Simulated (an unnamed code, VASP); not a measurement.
# Cross-check of W2N between VASP and the unnamed code, part 2 of 2

One calculation is typed for both programs; each brings its own data sets. How far apart do they land? The cell is taken from a series of runs on this material, whose earlier steps may have relaxed, scaled, displaced or heated it; both programs get it as it stands.

VASP 6.6.1 and the unnamed code.

So far: Starting point; the unnamed code: zone-centre phonons, PBE.

### Step 3. VASP: zone-centre phonons, PBE

Level of this step: PBE, no spin polarisation; plane waves and PAW (N, W) (VASP).

The same cell, functional, mesh and smearing now go to VASP, with its own data sets.

Lines of VASP's logs that name or quote its potential files are left out.

Contents of INCAR:

```
SYSTEM = W2N
PREC = Accurate
ENCUT = 600
EDIFF = 1E-08
NELM = 120
ISMEAR = 1
SIGMA = 0.2
LREAL = .FALSE.
ALGO = Normal
GGA = PE
NBANDS = 14
LASPH = .TRUE.
LORBIT = 11
LWAVE = .FALSE.
LCHARG = .FALSE.
ISIF = 2
IBRION = 8
GGA_COMPAT = .FALSE.
NELMDL = -8
KPAR = 2
```

Contents of POSCAR:

```
W2N
1.0
    2.8352670968      0.0000000000      0.0000000000
   -1.4176335484      2.4554133323      0.0000000000
    0.0000000000      0.0000000000     29.6237063742
N W
1 2
Direct
    0.0000000000      0.0000000000      0.3375674831
    0.3333333333      0.6666666667      0.3850938461
    0.6666666667      0.3333333333      0.2900411201
```

Contents of KPOINTS:

```
Automatic mesh
0
Gamma
18 18 1
0 0 0
```

PAW data sets: N and W (PBE family, release 64).

Run with:

```bash
mpirun -np 2 vasp_std
```

Numbers of over 12 decimals in the logs are rounded to 6 here.

The program printed:

```text
[banner, memory and clock lines left out]
running    2 mpi-ranks, on    1 nodes
 distrk:  each k-point on    1 cores,    2 groups
 distr:  one band on    1 cores,    1 groups

 POSCAR found type information on POSCAR N W
 POSCAR found :  2 types and       3 ions
 LDA part: xc-table for (Slater+PW92), standard interpolation
 POSCAR, INCAR and KPOINTS ok, starting setup
 FFT: planning ... GRIDC
 FFT: planning ... GRID_SOFT
 FFT: planning ... GRID
 WAVECAR not read
 entering main loop
       N       E                     dE             d eps       ncg     rms          rms(c)
DAV:   1     0.122680240915E+03    0.12268E+03   -0.58950E+03  1036   0.952E+02
DAV:   2    -0.174235560340E+02   -0.14010E+03   -0.13201E+03  1774   0.193E+02
DAV:   3    -0.345395138666E+02   -0.17116E+02   -0.16712E+02  1458   0.819E+01
DAV:   4    -0.351340686036E+02   -0.59455E+00   -0.58740E+00  1484   0.178E+01
DAV:   5    -0.351514052668E+02   -0.17337E-01   -0.17298E-01  1472   0.243E+00
DAV:   6    -0.351519774342E+02   -0.57217E-03   -0.57191E-03  1578   0.378E-01
DAV:   7    -0.351519873595E+02   -0.99253E-05   -0.99208E-05  1492   0.432E-02
DAV:   8    -0.351519877142E+02   -0.35471E-06   -0.35489E-06  1588   0.588E-03    0.321E+01
DAV:   9    -0.319073087428E+02    0.32447E+01   -0.15495E+01  1524   0.281E+01    0.124E+01
DAV:  10    -0.315405730024E+02    0.36674E+00   -0.25590E+00  1398   0.127E+01    0.724E+00
DAV:  11    -0.314429863062E+02    0.97587E-01   -0.49774E-01  1468   0.576E+00    0.105E+00
DAV:  12    -0.314338526080E+02    0.91337E-02   -0.46589E-02  1296   0.162E+00    0.613E-01
DAV:  13    -0.314331459234E+02    0.70668E-03   -0.42716E-03  1440   0.466E-01    0.878E-02
DAV:  14    -0.314330366954E+02    0.10923E-03   -0.26143E-04  1346   0.136E-01    0.311E-02
[...]
DAV:  23    -0.314331189222E+02   -0.19312E-05   -0.31766E-08  1024   0.679E-04    0.216E-04
DAV:  24    -0.314331208315E+02   -0.19093E-05   -0.57342E-08  1020   0.636E-04    0.173E-04
DAV:  25    -0.314331212162E+02   -0.38466E-06   -0.66809E-09   960   0.308E-04    0.142E-04
DAV:  26    -0.314331214271E+02   -0.21093E-06   -0.31128E-09   846   0.241E-04    0.102E-04
DAV:  27    -0.314331214775E+02   -0.50452E-07   -0.64456E-10   686   0.115E-04    0.226E-05
DAV:  28    -0.314331215050E+02   -0.27450E-07   -0.35462E-10   668   0.657E-05    0.985E-06
DAV:  29    -0.314331215156E+02   -0.10567E-07   -0.12188E-10   626   0.436E-05    0.578E-06
DAV:  30    -0.314331215186E+02   -0.30759E-08   -0.99132E-12   590   0.268E-05
   1 F= -.31433122E+02 E0= -.31434164E+02  d E =0.312625E-02
 Linear response reoptimize wavefunctions to high precision
DAV:   1    -0.314331215191E+02   -0.51591E-09    0.13430E-11   692   0.113E-05
DAV:   2    -0.314331215192E+02   -0.36380E-11    0.28280E-11   590   0.484E-06
 Linear response DOF=           4
 Linear response progress:
  Degree of freedom:   1/  4
       N       E                     dE             d eps       ncg     rms          rms(c)
RMM:   1    -0.224227932671E+00   -0.22423E+00    0.21157E-01  5799   0.319E+00
RMM:   2    -0.225846712557E+00   -0.16188E-02   -0.10266E-02  4156   0.698E-01    0.260E-01
RMM:   3    -0.226976142688E+00   -0.11294E-02   -0.13354E-03  4264   0.210E-01    0.142E-01
RMM:   4    -0.228621521147E+00   -0.16454E-02   -0.59340E-04  3921   0.156E-01    0.269E-02
RMM:   5    -0.228553396284E+00    0.68125E-04   -0.42235E-05  4625   0.418E-02    0.434E-03
RMM:   6    -0.228503727593E+00    0.49669E-04   -0.30932E-06  4632   0.881E-03    0.983E-04
RMM:   7    -0.228492030089E+00    0.11698E-04   -0.30940E-07  4782   0.186E-03    0.432E-04
RMM:   8    -0.228491327381E+00    0.70271E-06   -0.29085E-07  4841   0.544E-04    0.125E-04
RMM:   9    -0.228491749261E+00   -0.42188E-06   -0.16359E-07  4890   0.201E-04    0.518E-05
RMM:  10    -0.228491627193E+00    0.12207E-06   -0.13680E-07  4949   0.739E-05    0.128E-05
RMM:  11    -0.228491574190E+00    0.53003E-07   -0.57672E-08  4739   0.399E-05    0.517E-06
RMM:  12    -0.228491637739E+00   -0.63549E-07   -0.22899E-08  4858   0.249E-05    0.102E-06
RMM:  13    -0.228491641056E+00   -0.33167E-08   -0.11797E-08  4806   0.174E-05    0.518E-07
 first order change of Fermi-energy  -0.15576E-02
 force on displaced ion       1 direction 1 :  -4.107   0.000   0.000
 Linear response progress:
  Degree of freedom:   2/  4
       N       E                     dE             d eps       ncg     rms          rms(c)
RMM:   1    -0.269065311178E+00   -0.26907E+00    0.30896E-01  2232   0.336E+00
RMM:   2    -0.271551859051E+00   -0.24865E-02   -0.91313E-03  1705   0.713E-01    0.640E-01
RMM:   3    -0.272318029614E+00   -0.76617E-03   -0.16546E-03  1722   0.241E-01    0.396E-01
RMM:   4    -0.276720320249E+00   -0.44023E-02   -0.22444E-03  1815   0.223E-01    0.240E-01
RMM:   5    -0.274066383350E+00    0.26539E-02   -0.12414E-03  1816   0.166E-01    0.358E-02
RMM:   6    -0.273779387324E+00    0.28700E-03   -0.94971E-05  1646   0.557E-02    0.705E-03
RMM:   7    -0.273732546593E+00    0.46841E-04   -0.91787E-06  1890   0.133E-02    0.299E-03
RMM:   8    -0.273718400735E+00    0.14146E-04   -0.21649E-06  1887   0.305E-03    0.883E-04
RMM:   9    -0.273715123248E+00    0.32775E-05    0.11439E-07  1886   0.986E-04    0.231E-04
RMM:  10    -0.273716171997E+00   -0.10487E-05   -0.15821E-07  1817   0.463E-04    0.119E-04
RMM:  11    -0.273716283438E+00   -0.11144E-06   -0.14893E-07  1831   0.317E-04    0.853E-05
RMM:  12    -0.273716222663E+00    0.60775E-07   -0.18572E-07  1863   0.293E-04    0.549E-05
RMM:  13    -0.273716178341E+00    0.44323E-07    0.74950E-08  1900   0.185E-04    0.242E-05
RMM:  14    -0.273716121449E+00    0.56891E-07   -0.31628E-08  1895   0.104E-04    0.164E-05
RMM:  15    -0.273716058514E+00    0.62936E-07    0.72375E-08  1930   0.139E-04    0.806E-06
RMM:  16    -0.273716111083E+00   -0.52569E-07   -0.55569E-08  1877   0.569E-05    0.694E-06
RMM:  17    -0.273716114070E+00   -0.29868E-08   -0.40525E-09  1766   0.359E-05    0.153E-06
 first order change of Fermi-energy  -0.25404E-03
 force on displaced ion       1 direction 3 :   0.000  -0.000 -18.607
 Linear response progress:
  Degree of freedom:   3/  4
       N       E                     dE             d eps       ncg     rms          rms(c)
RMM:   1    -0.110113841251E+00   -0.11011E+00   -0.99735E-02  7741   0.201E+00
RMM:   2    -0.107368242381E+00    0.27456E-02   -0.45515E-03  7072   0.432E-01    0.200E-01
RMM:   3    -0.106336655796E+00    0.10316E-02   -0.67639E-04  7575   0.134E-01    0.118E-01
RMM:   4    -0.105741105949E+00    0.59555E-03   -0.63513E-04  7447   0.151E-01    0.183E-02
RMM:   5    -0.105760193317E+00   -0.19087E-04   -0.39340E-05  8433   0.223E-02    0.676E-03
RMM:   6    -0.105761071811E+00   -0.87849E-06   -0.41996E-06  8288   0.836E-03    0.507E-03
RMM:   7    -0.105761319142E+00   -0.24733E-06   -0.20333E-07  7952   0.375E-03    0.932E-04
RMM:   8    -0.105760477641E+00    0.84150E-06    0.11204E-08  8853   0.137E-03    0.209E-04
RMM:   9    -0.105760111464E+00    0.36618E-06   -0.70175E-08  8955   0.352E-04    0.960E-05
RMM:  10    -0.105759950422E+00    0.16104E-06    0.26202E-08  8708   0.146E-04    0.263E-05
RMM:  11    -0.105759936216E+00    0.14205E-07    0.15367E-08  9195   0.606E-05    0.651E-06
RMM:  12    -0.105759947574E+00   -0.11358E-07   -0.10339E-09  8701   0.287E-05    0.237E-06
RMM:  13    -0.105759953870E+00   -0.62962E-08   -0.11628E-09  8679   0.199E-05    0.734E-07
 first order change of Fermi-energy   0.17015E-03
 force on displaced ion       2 direction 1 :  -3.617   0.001   0.001
 Linear response progress:
  Degree of freedom:   4/  4
       N       E                     dE             d eps       ncg     rms          rms(c)
RMM:   1    -0.159561691193E+00   -0.15956E+00   -0.93322E-02  1794   0.198E+00
RMM:   2    -0.156474126186E+00    0.30876E-02   -0.55640E-03  1606   0.483E-01    0.516E-01
RMM:   3    -0.156456145555E+00    0.17981E-04   -0.51039E-04  1791   0.124E-01    0.305E-01
RMM:   4    -0.160511794604E+00   -0.40556E-02   -0.32110E-03  2147   0.247E-01    0.321E-01
RMM:   5    -0.156483587465E+00    0.40282E-02   -0.19901E-03  2047   0.190E-01    0.275E-02
RMM:   6    -0.156486707529E+00   -0.31201E-05   -0.47964E-05  1841   0.376E-02    0.806E-03
RMM:   7    -0.156464510446E+00    0.22197E-04   -0.49562E-06  1841   0.126E-02    0.217E-03
RMM:   8    -0.156460477494E+00    0.40330E-05    0.12940E-07  1895   0.350E-03    0.724E-04
RMM:   9    -0.156459076288E+00    0.14012E-05   -0.21981E-07  1928   0.102E-03    0.300E-04
RMM:  10    -0.156457925145E+00    0.11511E-05   -0.36568E-07  1871   0.441E-04    0.807E-05
RMM:  11    -0.156457965288E+00   -0.40143E-07    0.12246E-07  1963   0.197E-04    0.508E-05
RMM:  12    -0.156458184993E+00   -0.21971E-06   -0.51531E-08  1810   0.147E-04    0.246E-05
RMM:  13    -0.156458585000E+00   -0.40001E-06    0.33353E-08  1883   0.142E-04    0.190E-05
RMM:  14    -0.156458674450E+00   -0.89450E-07   -0.28545E-08  1899   0.655E-05    0.702E-06
RMM:  15    -0.156458708373E+00   -0.33923E-07   -0.15960E-08  1932   0.333E-05    0.507E-06
RMM:  16    -0.156458755394E+00   -0.47021E-07   -0.12724E-08  1895   0.448E-05    0.240E-06
RMM:  17    -0.156458768542E+00   -0.13148E-07   -0.20937E-09  1758   0.270E-05    0.212E-06
RMM:  18    -0.156458772725E+00   -0.41837E-08   -0.58008E-09  1723   0.141E-05    0.823E-07
 first order change of Fermi-energy  -0.70716E+00
 force on displaced ion       2 direction 3 :  -0.000   0.000 -10.997
 Linear response finished
```

From OUTCAR (step 3):

```text
ion  position               nearest neighbor table
   1  0.000  0.000  0.338-   2 2.16   3 2.16   2 2.16   3 2.16   2 2.16   3 2.16
   2  0.333  0.667  0.385-   1 2.16   1 2.16   1 2.16   3 3.26   3 3.26   3 3.26
   3  0.667  0.333  0.290-   1 2.16   1 2.16   1 2.16   2 3.26   2 3.26   2 3.26

  LATTYP: Found a hexagonal cell.
 ALAT       =     2.8352670968
 C/A-ratio  =    10.4482947683

 Subroutine GETGRP returns: Found 12 space group operations
 (whereof  6 operations were pure point group operations)

The static configuration has the point symmetry C_3v.
 The point group associated with its full space group is D_3d.

 Found     37 irreducible k-points:

   k-points           NKPTS =     37   k-points in BZ     NKDIM =     37   number of bands    NBANDS=     14

   dimension x,y,z NGX =    24 NGY =   24 NGZ =  240
   dimension x,y,z NGXF=    48 NGYF=   48 NGZF=  480

   ENCUT  =  600.0 eV  44.10 Ry    6.64 a.u.   5.66  5.66 59.17*2*pi/ulx,y,z

   NELECT =      17.0000    total number of electrons

 k-points in reciprocal lattice and weights: Automatic mesh
   0.00000000  0.00000000  0.00000000       0.003
   0.05555556 -0.00000000  0.00000000       0.019
   0.11111111 -0.00000000  0.00000000       0.019
   0.16666667  0.00000000  0.00000000       0.019
   0.22222222  0.00000000  0.00000000       0.019
   0.27777778  0.00000000  0.00000000       0.019
   0.33333333  0.00000000  0.00000000       0.019
   0.38888889  0.00000000  0.00000000       0.019
   0.44444444  0.00000000  0.00000000       0.019
[...]
0.33333333  0.27777778  0.00000000       0.037
   0.33333333  0.33333333  0.00000000       0.006

 average (electrostatic) potential at core
       1 -73.5644       2 -49.1555       3 -49.1555

  Total       -2.8744574     -2.8744574     -0.1233070      0.0000000      0.0000000      0.0000000
  in kB      -22.3310155    -22.3310155     -0.9579447      0.0000000      0.0000000      0.0000000
  external PRESSURE =     -15.2066585 kB  Pullay stress =       0.0000000 kB

  energy-cutoff  :      600.00
  volume of cell :      206.23
      direct lattice vectors                 reciprocal lattice vectors
     2.835267097  0.000000000  0.000000000     0.352700457  0.203631704  0.000000000
    -1.417633548  2.455413332  0.000000000     0.000000000  0.407263407  0.000000000
     0.000000000  0.000000000 29.623706374     0.000000000  0.000000000  0.033756748

 POSITION                                       TOTAL-FORCE (eV/Angst)
 -----------------------------------------------------------------------------------
      0.00000      0.00000     10.00000         0.000000     -0.000000     -0.000000
     -0.00000      1.63694     11.40791        -0.000000      0.000000     -0.031131
      1.41763      0.81847      8.59209        -0.000000     -0.000000      0.031131
 -----------------------------------------------------------------------------------
    total drift:                               -0.000000      0.000000      0.000001

 Eigenvectors and eigenvalues of the dynamical matrix
 ----------------------------------------------------

   1 f  =   18.363714 THz   115.382618 2PiTHz  612.547563 cm-1    75.946184 meV
             X         Y         Z           dx          dy          dz
      0.000000  0.000000 10.000000     0.000000   -0.000000   -0.981411
     -0.000000  1.636942 11.407907     0.000000    0.000000    0.135708
      1.417634  0.818471  8.592093     0.000000    0.000000    0.135708

   2 f  =    8.626814 THz    54.203870 2PiTHz  287.759537 cm-1    35.677619 meV
             X         Y         Z           dx          dy          dz
      0.000000  0.000000 10.000000    -0.981495   -0.000000   -0.000000
     -0.000000  1.636942 11.407907     0.135404    0.000000    0.000000
      1.417634  0.818471  8.592093     0.135404    0.000000    0.000000

   3 f  =    8.626814 THz    54.203870 2PiTHz  287.759537 cm-1    35.677619 meV
             X         Y         Z           dx          dy          dz
      0.000000  0.000000 10.000000    -0.000000    0.981495    0.000000
     -0.000000  1.636942 11.407907     0.000000   -0.135404    0.000000
      1.417634  0.818471  8.592093     0.000000   -0.135404    0.000000

   4 f  =    4.100840 THz    25.766336 2PiTHz  136.789289 cm-1    16.959703 meV
             X         Y         Z           dx          dy          dz
      0.000000  0.000000 10.000000     0.000000    0.000000    0.000000
     -0.000000  1.636942 11.407907     0.000000   -0.000000    0.707107
      1.417634  0.818471  8.592093     0.000000    0.000000   -0.707107

   5 f  =    2.624456 THz    16.489946 2PiTHz   87.542443 cm-1    10.853875 meV
             X         Y         Z           dx          dy          dz
      0.000000  0.000000 10.000000     0.000000   -0.000000   -0.000000
     -0.000000  1.636942 11.407907     0.707107   -0.000013    0.000000
      1.417634  0.818471  8.592093    -0.707107    0.000013    0.000000

   6 f  =    2.624456 THz    16.489946 2PiTHz   87.542443 cm-1    10.853875 meV
             X         Y         Z           dx          dy          dz
      0.000000  0.000000 10.000000    -0.000000    0.000000    0.000000
     -0.000000  1.636942 11.407907    -0.000013   -0.707107   -0.000000
      1.417634  0.818471  8.592093     0.000013    0.707107    0.000000

   7 f/i=    0.000280 THz     0.001762 2PiTHz    0.009352 cm-1     0.001159 meV
             X         Y         Z           dx          dy          dz
      0.000000  0.000000 10.000000     0.007003    0.191362   -0.000000
     -0.000000  1.636942 11.407907     0.025381    0.693557   -0.000000
      1.417634  0.818471  8.592093     0.025381    0.693557    0.000000

   8 f/i=    0.000280 THz     0.001762 2PiTHz    0.009352 cm-1     0.001159 meV
             X         Y         Z           dx          dy          dz
      0.000000  0.000000 10.000000    -0.191362    0.007003    0.000000
     -0.000000  1.636942 11.407907    -0.693557    0.025381   -0.000000
      1.417634  0.818471  8.592093    -0.693557    0.025381    0.000000

   9 f/i=    0.007444 THz     0.046775 2PiTHz    0.248322 cm-1     0.030788 meV
             X         Y         Z           dx          dy          dz
      0.000000  0.000000 10.000000     0.000000   -0.000000   -0.191920
     -0.000000  1.636942 11.407907     0.000000    0.000000   -0.693962
      1.417634  0.818471  8.592093     0.000000   -0.000000   -0.693962

 ELASTIC MODULI CONTR FROM IONIC RELAXATION (kBar)
 Direction    XX          YY          ZZ          XY          YZ          ZX
 --------------------------------------------------------------------------------
 XX        -384.9418   -333.6159   -375.0597      0.0000     33.8570     -0.0000
 YY        -333.6159   -384.9418   -375.0597     -0.0000    -33.8570      0.0000
 ZZ        -375.0597   -375.0597   -391.5337      0.0000      0.0000     -0.0000
 XY           0.0000     -0.0000      0.0000    -25.6630     -0.0000     53.7778
 YZ          33.8570    -33.8570      0.0000     -0.0000    -44.6673      0.0000
 ZX          -0.0000      0.0000     -0.0000     53.7778      0.0000   -112.6935
 --------------------------------------------------------------------------------
```

This run has no spin polarisation, so a moment on W, if there is one, isn't seen. Its electron count is odd, so without a moment it is a metal by construction.

### Step 4. Comparison

Known differences besides the potentials themselves: the unnamed code cuts the interaction across the vacuum, VASP repeats the sheet without a dipole correction; the data sets hold 33 valence electrons in the unnamed code (on its PAW soft_1 files) and 17 in VASP; the cutoff is 420 eV in the unnamed code and 600 eV in VASP. Total energies have different zeros and are not compared.

Both answers:

```
                  quantity  unnamed  VASP  difference
optical mode 1 to 2 (cm⁻¹)    84.9   87.5     -3.02 %
     optical mode 3 (cm⁻¹)   135.7  136.8     -0.77 %
optical mode 4 to 5 (cm⁻¹)   273.1  287.8     -5.10 %
     optical mode 6 (cm⁻¹)   598.6  612.5     -2.27 %
```

Modes are paired by rising frequency, not by their patterns, so a pair may set unlike modes beside each other; they are those without the splitting of longitudinal modes. Where the cell holds vacuum, a pressure given here is an average over it and none of the material.

### Step 5. What the set-up changes

Further runs change the set-up of one program: the unnamed code's method, potentials or start, or VASP's data sets, cutoff or form of LDA. The table gives the unnamed code less VASP for each quantity, since a change that brings one quantity closer may part another.

```
                               run  optical mode 1 to 2 (%)  optical mode 3 (%)  optical mode 4 to 5 (%)  optical mode 6 (%)
                          as above                     -3.0               -0.77                     -5.1                -2.3
VASP with the data sets N and W_sv                     -1.2               -0.71                     -3.0               -0.91
```

### Step 6. Summary of results

| Property | Result |
| --- | --- |
| r.m.s. difference of the optical zone-centre modes, each program's sorted by frequency (zone-centre phonons, PBE) | 10 cm⁻¹ |
| difference in optical mode 4 to 5 (zone-centre phonons, PBE) | -5.1 % |

**Reading.** The r.m.s. difference of the optical zone-centre modes, each program's sorted by frequency is 10 cm⁻¹ (zone-centre phonons, PBE). The data sets hold unlike numbers of valence electrons (33 in the unnamed code and 17 in VASP), so part of the differences may come from the potentials. Among the rows given in per cent, the largest difference of the zone-centre phonons, PBE pair is in optical mode 4 to 5, -5.1 %. Zone-centre phonons, PBE, VASP with the data sets N and W_sv: the difference in optical mode 1 to 2 goes from -3.0 to -1.2 %; the difference in optical mode 4 to 5 goes from -5.1 to -3.0 %; the difference in optical mode 6 goes from -2.3 to -0.91 %. Such differences can come from data sets, numerical settings and the points named under the comparisons, not from the functional's error against experiment.

[Lines on the potential files, build, host, timing and source positions are cut from VASP's logs without a mark.]

[Logs are printed without paths, hosts, clocks, repeated set-up lines and the standing remarks that a program may print on its own settings, such as how far it seeks lower states.]

[Hosts, paths, dates, database ids (printed as entryN), source tags and the programs' standing remarks are cut or masked in the printed files.]

[VASP runs that did not converge can be left out without a line of their own.]
